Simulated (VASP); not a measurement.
# GdSi2 (P6/mmm) in VASP: a series of runs, part 2 of 2

VASP 6.6.1.

## 4. Single point, PBEsol, collinear spin, ferromagnetic start (19.05 Å³/atom)

This run uses another cell than the first one, of 19.05 Å³/atom.

Input file INCAR:

```
PREC = Accurate ; ENCUT = 520
EDIFF = 1E-7 ; ISMEAR = 0
SIGMA = 0.05 ; LREAL = False
LASPH = True ; NELM = 150
ALGO = Normal ; ISIF = 2
LWAVE = False ; LCHARG = True
ISPIN = 2 ; MAGMOM = 7.49 0 0
LORBIT = 11 ; LMAXMIX = 6
GGA = PS ; LELF = True
LVHAR = True ; NBANDS = 24
```

Input file KPOINTS:

```
regular mesh
0
Gamma
  10 10 8
```

Input file POSCAR:

```
GdSi2
1.0
    4.0739441047      0.0000000000      0.0000000000
   -2.0369720523      3.5281390883      0.0000000000
    0.0000000000      0.0000000000      3.9753273631
Gd Si
1 2
Direct
    0.0000000000      0.0000000000      0.0000000000
    0.3333333333      0.6666666667      0.5000000000
    0.6666666667      0.3333333333      0.5000000000
```

Potentials or basis: VASP PAW PBE potentials, release 64 (Gd, Si).

The run is started by

```sh
$ cat potpaw_PBE.64/Gd/POTCAR potpaw_PBE.64/Si/POTCAR > POTCAR
$ mpirun -np 1 vasp_std > vasp.out
```

OUTCAR:

```text
PREC = Accurate
   ENCUT = 520
   EDIFF = 1E-7
   ISMEAR = 0
   LREAL = False
   LASPH = True
   NELM = 150
   ISIF = 2
   ISPIN = 2
   LORBIT = 11
   GGA = PS

 ion  position               nearest neighbor table
   1  0.000  0.000  0.000-   2 3.08   3 3.08   2 3.08   3 3.08   3 3.08   3 3.08   2 3.08   2 3.08
                             3 3.08   3 3.08   2 3.08   2 3.08
   2  0.333  0.667  0.500-   3 2.35   3 2.35   3 2.35   1 3.08   1 3.08   1 3.08   1 3.08   1 3.08
                             1 3.08
   3  0.667  0.333  0.500-   2 2.35   2 2.35   2 2.35   1 3.08   1 3.08   1 3.08   1 3.08   1 3.08
                             1 3.08

  LATTYP: Found a hexagonal cell.
 ALAT       =     4.0739441047
 C/A-ratio  =     0.9757933003

  Lattice vectors:

 A1 = (   4.0739441047,   0.0000000000,   0.0000000000)
 A2 = (  -2.0369720523,   3.5281390883,   0.0000000000)
 A3 = (   0.0000000000,   0.0000000000,   3.9753273631)

Analysis of symmetry for initial positions (statically):
=====================================================================
 Subroutine PRICEL returns:
 Original cell was already a primitive cell.

 Routine SETGRP: Setting up the symmetry group for a
 hexagonal supercell.

 Subroutine GETGRP returns: Found 24 space group operations
 (whereof 24 operations were pure point group operations)
 out of a pool of 24 trial point group operations.

The static configuration has the point symmetry D_6h.

Analysis of symmetry for dynamics (positions and initial velocities):
=====================================================================
 Subroutine PRICEL returns:
 Original cell was already a primitive cell.

 Routine SETGRP: Setting up the symmetry group for a
 hexagonal supercell.

 Subroutine GETGRP returns: Found 24 space group operations
 (whereof 24 operations were pure point group operations)
 out of a pool of 24 trial point group operations.

The dynamic configuration has the point symmetry D_6h.

Analysis of structural, dynamic, and magnetic symmetry:
[... 158 lines left out ...]

  energy without entropy =      -25.50752837  energy(sigma->0) =      -25.50870016

 E-fermi :   6.7787     XC(G=0): -11.0126

 val. band max:        6.7762716486   @ k =   0.0000   0.0000   0.5000
 cond. band min:       6.7854258656   @ k =   0.1000  -0.0000   0.1250
 fundamental gap:      0.0091542170
 Fermi energy:         6.7786978041

 spin component 1

 k-point     1 :       0.0000    0.0000    0.0000
  band No.  band energies     occupation
      1     -37.9266      1.00000
      2     -15.3739      1.00000
      3     -15.3197      1.00000
      4     -15.3197      1.00000
      5      -5.2074      1.00000
      6       2.5303      1.00000
[... 637 lines left out ...]
     23      13.0913      0.00000
     24      14.3404      0.00000

 [... further k-points ...]

 spin component 2

 k-point     1 :       0.0000    0.0000    0.0000
  band No.  band energies     occupation
      1     -34.8899      1.00000
      2     -13.2484      1.00000
      3     -13.1727      1.00000
      4     -13.1727      1.00000
      5      -5.2664      1.00000
      6       3.4025      1.00000
[... 637 lines left out ...]
     23      13.4620      0.00000
     24      14.8731      0.00000

 [... further k-points ...]

------------------------ aborting loop because EDIFF is reached ----------------------------------------

  FORCE on cell =-STRESS in cart. coord.  units (eV):
  Direction    XX          YY          ZZ          XY          YZ          ZX
  --------------------------------------------------------------------------------------
  -------------------------------------------------------------------------------------
  Total       -0.5839157     -0.5839157     -0.5679708     -0.0000000     -0.0000000      0.0000000
  in kB      -16.3729538    -16.3729538    -15.9258604     -0.0000000     -0.0000000      0.0000000
  external PRESSURE =     -16.2239227 kB  Pullay stress =       0.0000000 kB

 VOLUME and BASIS-vectors are now :
 -----------------------------------------------------------------------------
  energy-cutoff  :      520.00
  volume of cell :       57.14
      direct lattice vectors                 reciprocal lattice vectors
     4.073944105  0.000000000  0.000000000     0.245462376  0.141717769  0.000000000
    -2.036972052  3.528139088  0.000000000     0.000000000  0.283435538  0.000000000
     0.000000000  0.000000000  3.975327363     0.000000000  0.000000000  0.251551610

 POSITION                                       TOTAL-FORCE (eV/Angst)
 -----------------------------------------------------------------------------------
      0.00000      0.00000      0.00000         0.000000      0.000000      0.000000
     -0.00000      2.35209      1.98766        -0.000000      0.000000     -0.000000
      2.03697      1.17605      1.98766         0.000000     -0.000000      0.000000
 -----------------------------------------------------------------------------------
    total drift:                                0.000000     -0.000000      0.000000

  FREE ENERGIE OF THE ION-ELECTRON SYSTEM (eV)
  ---------------------------------------------------
  free  energy   TOTEN  =       -25.5098719430 eV

  energy  without entropy=      -25.5075283742  energy(sigma->0) =      -25.50870016

 total charge

# of ion       s       p       d       f       tot
--------------------------------------------------
    1        2.016   5.582   0.591   7.054  15.243
    2        0.756   0.912   0.000   0.000   1.668
    3        0.756   0.912   0.000   0.000   1.668
--------------------------------------------------
tot          3.529   7.406   0.591   7.054  18.580

 magnetization (x)

# of ion       s       p       d       f       tot
--------------------------------------------------
    1       -0.007  -0.075   0.047   6.708   6.673
    2       -0.017  -0.036   0.000   0.000  -0.054
    3       -0.017  -0.036   0.000   0.000  -0.054
--------------------------------------------------
tot         -0.042  -0.148   0.047   6.708   6.565
```

OSZICAR:

```text
N       E                     dE             d eps       ncg     rms          rms(c)
DAV:   1     0.128290766244E+03    0.12829E+03   -0.91836E+03  9840   0.490E+03
DAV:   2    -0.554354102439E+01   -0.13383E+03   -0.11817E+03 10096   0.429E+02
[... 20 lines left out ...]
DAV:  23    -0.255098732660E+02   -0.29125E-05   -0.65070E-06 12240   0.610E-02    0.638E-02
DAV:  24    -0.255098734602E+02   -0.19415E-06   -0.86475E-07 10248   0.184E-02    0.398E-02
DAV:  25    -0.255098727013E+02    0.75888E-06   -0.62032E-07  9344   0.299E-02    0.368E-02
DAV:  26    -0.255098725202E+02    0.18113E-06   -0.11887E-07  5792   0.136E-02    0.199E-02
DAV:  27    -0.255098720839E+02    0.43624E-06   -0.78777E-07  9784   0.340E-02    0.773E-03
DAV:  28    -0.255098719657E+02    0.11825E-06   -0.59627E-07  9928   0.276E-02    0.781E-03
DAV:  29    -0.255098719430E+02    0.22658E-07   -0.50374E-08  5808   0.375E-03
   1 F= -.25509872E+02 E0= -.25508700E+02  d E =-.234357E-02  mag=     6.5806
```

stdout:

```text
POSCAR found type information on POSCAR GdSi
 POSCAR found :  2 types and       3 ions
 scaLAPACK will be used
 -----------------------------------------------------------------------------
|                                                                             |
|                                                                             |
|     You enforced a specific xc type in the INCAR file but a different       |
|     I HOPE YOU KNOW WHAT YOU ARE DOING!                                     |
|                                                                             |
 -----------------------------------------------------------------------------

 LDA part: xc-table for (Slater+PW92), standard interpolation
 POSCAR, INCAR and KPOINTS ok, starting setup
 FFT: planning ... GRIDC
 FFT: planning ... GRID_SOFT
 FFT: planning ... GRID
 WAVECAR not read
 entering main loop
```

Wall time 7.4 min (1 thread of Intel Xeon 6975P-C (Granite Rapids), shared host); peak memory 0.31 GiB.

What came out:

| Property | Result |
| --- | --- |
| Free energy | -25.5099 eV |
| Pressure | -1.6 GPa |
| Net moment | 6.58 μB per cell |
| Site moments | Gd +6.67; Si -0.05 μB |
| Valence electrons inside the program's atomic spheres | Gd 15.24; Si 1.67 |

Caveat: the PAW data sets were made with another functional, which shifts forces and pressure a little; spin-orbit coupling is left out, which moves the levels of the heavy elements; semilocal functionals describe open f shells poorly, which spoils levels, moments and volumes.

## 5. The runs side by side

| cell | gap on the mesh (eV) | pressure (GPa) | moment (μB) |
| --- | --- | --- | --- |
| a = 4.003, b = 4.003, c = 3.875 Å, angles 90.0, 90.0, 120.0°, 3 atoms | none | 4.2 | 6.55 |
| a = 4.026, b = 4.026, c = 3.912 Å, angles 90.0, 90.0, 120.0°, 3 atoms | none | 2.0 | 6.54 |
| a = 4.074, b = 4.074, c = 3.975 Å, angles 90.0, 90.0, 120.0°, 3 atoms | none | -1.6 | 6.58 |

Alike in all rows: task single point; level PBEsol; potentials or basis VASP PAW PBE potentials, release 64 (Gd, Si); spin collinear, ferromagnetic start; k mesh 10 × 10 × 8; cutoff (eV) 520; smearing gaussian 0.05 eV.

Caveats: the PAW data sets were made with another functional, which shifts forces and pressure a little; spin-orbit coupling is left out, which moves the levels of the heavy elements; semilocal functionals describe open f shells poorly, which spoils levels, moments and volumes; the cell stands under pressure (at least some runs).

Absolute energies hang on the potentials; compare differences alone.
